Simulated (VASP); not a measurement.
Data:

```
CELL_PARAMETERS angstrom
      1.24514    -2.15665     0.00000
      1.24514     2.15665     0.00000
      0.00000     0.00000     4.02320
ATOMIC_POSITIONS crystal
  Co 0.31594 0.68406 0.25000
  Co 0.66667 0.33333 0.75000
```
Starting moments (μB, in the order of the record's atoms Co Co): 1.6 1.6.

All values below come from PBE GGA, VASP's PBE PAW potentials (set 64) (plane waves; VASP). Numerical set-up: 480 eV cut-off, 16×16×8 Γ-centred mesh, first-order Methfessel-Paxton smearing of 0.10 eV, potentials Co.

**Question.** Which forces act on the atoms, in eV/Å?

**Answer.** 
```csv
atom,Fx,Fy,Fz
Co1,0.000,-0.192,0.000
Co2,0.000,0.192,0.000
```

**Question.** Give the stress tensor in GPa (positive for a compressed cell).

**Answer.** 
```
 1.06   0.00   0.00
 0.00  -1.62   0.00
 0.00   0.00   0.34
```
The pressure is its mean diagonal, -0.07 GPa.

The compound is Co in the hcp structure. This cell was strained or had an atom moved on purpose.
